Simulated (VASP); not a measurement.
**In20P20H2O: single point with PBE+D3(BJ)**

The system is In20P20H2O, a slab with vacuum.

```xyz
43
Lattice="8.3000 0.0000 0.0000 0.0000 11.7380 0.0000 0.0000 0.0000 23.8000" Properties=species:S:1:pos:R:3 pbc="T T T"
In    0.0000    0.0000    2.5000
In    6.2250    2.9345    4.5750
In    2.0750    2.9345    4.5750
In    4.1500    0.0000    2.5000
In    4.1500    0.0000    6.6500
In    2.0750    2.9345    8.7250
In    6.2250    2.9345    8.7250
In    0.0000    0.0000    6.6500
In    0.0000    0.0000   10.8000
In    4.1500    0.0000   10.8000
In    0.0000    5.8690    2.5000
In    6.2250    8.8035    4.5750
In    2.0750    8.8035    4.5750
In    4.1500    5.8690    2.5000
In    4.1500    5.8690    6.6500
In    2.0750    8.8035    8.7250
In    6.2250    8.8035    8.7250
In    0.0000    5.8690    6.6500
In    0.0000    5.8690   10.8000
In    4.1500    5.8690   10.8000
P     0.0000    4.4018    4.5750
P     4.1500    4.4018    4.5750
P     6.2250    1.4672    2.5000
P     2.0750    1.4672    2.5000
P     4.1500    4.4018    8.7250
P     0.0000    4.4018    8.7250
P     2.0750    1.4672    6.6500
P     6.2250    1.4672    6.6500
P     6.2250    1.4672   10.8000
P     2.0750    1.4672   10.8000
P     0.0000   10.2708    4.5750
P     4.1500   10.2708    4.5750
P     6.2250    7.3362    2.5000
P     2.0750    7.3362    2.5000
P     4.1500   10.2708    8.7250
P     0.0000   10.2708    8.7250
P     2.0750    7.3362    6.6500
P     6.2250    7.3362    6.6500
P     6.2250    7.3362   10.8000
P     2.0750    7.3362   10.8000
O     4.1500    5.8690   12.9665
H     4.3166    5.1150   13.5356
H     3.9834    6.6230   13.5356
```

The cell was built by a generator and needn't be a form met in nature.

- Program: VASP 6.6.1
- Task: single point
- Functional: PBE
- Dispersion: D3(BJ)
- Potentials or basis: VASP PAW PBE potentials, release 64 (In_d, P, O, H)
- Cutoff: 400 eV
- k mesh: 2 × 2 × 1
- Occupations: gaussian, width 0.05 eV
- Spin: no spin polarisation
- Further INCAR settings: LREAL = Auto; ALGO = Normal; EDIFF = 1e-06; NBANDS = 211; ISYM = 0

```
Largest force              : 2.373 eV/Å
Band gap on the k mesh     : 0.33 eV, direct
Dispersion energy per atom : -0.226 eV
```

Forces in eV/Å, atoms in the order of the input:
```
In   0.000  1.011  0.978
In  -0.001 -0.365  0.163
In   0.001 -0.366  0.164
In   0.000  1.012  0.970
In   0.000  0.431  0.015
In  -0.013 -0.362 -0.164
In   0.013 -0.359 -0.165
In   0.001  0.411  0.067
In   0.004  0.967 -1.013
In  -0.003  0.973 -0.994
In  -0.001  1.015  0.969
In  -0.001 -0.383  0.167
In   0.001 -0.380  0.163
In   0.001  1.025  0.984
In   0.002  0.448  0.009
In  -0.105 -0.410  0.000
In   0.114 -0.427  0.000
In  -0.002  0.428  0.009
In  -0.004  1.118 -0.951
In  -0.023  1.270 -2.005
P    0.000 -0.548 -0.255
P    0.000 -0.553 -0.256
P   -0.001 -0.269 -1.250
P    0.001 -0.270 -1.250
P   -0.002 -0.613  0.304
P    0.001 -0.537  0.226
P    0.012 -0.078 -0.010
P   -0.012 -0.078 -0.008
P   -0.017 -0.234  1.276
P    0.015 -0.243  1.275
P    0.000 -0.544 -0.254
P    0.000 -0.544 -0.249
P   -0.001 -0.273 -1.259
P    0.001 -0.271 -1.256
P    0.001 -0.531  0.234
P   -0.001 -0.467  0.144
P   -0.001 -0.086 -0.019
P    0.000 -0.084 -0.028
P    0.038 -0.105  0.926
P   -0.006 -0.115  0.962
O    0.038 -0.738  0.761
H    0.176 -0.728  0.480
H   -0.223  0.851  0.142
```

Levels at points of the mesh, in eV from the valence-band top:
```tsv
k point	band 180	band 181	band 182	band 183	band 184	band 185	band 186	band 187	band 188	band 189
(0.00, 0.00, 0.00)	-0.22	-0.14	-0.08	-0.02	0.00	0.33	0.39	0.75	0.80	0.89
(0.50, 0.00, 0.00)	-0.27	-0.13	-0.12	-0.08	-0.07	0.72	0.75	0.89	0.97	1.11
(0.00, 0.50, 0.00)	-0.33	-0.06	-0.03	-0.02	0.00	0.60	0.70	0.85	0.89	0.98
(0.50, 0.50, 0.00)	-0.35	-0.09	-0.09	-0.06	-0.04	0.66	0.67	0.69	0.83	1.15
```

It took 11 min on 8 MPI ranks on Intel(R) Xeon(R) 6975P-C (Granite Rapids), with other jobs on the host, peak memory 0.48 GiB a rank.

Caveat: spin-orbit coupling is left out, which moves the levels of the heavy elements.
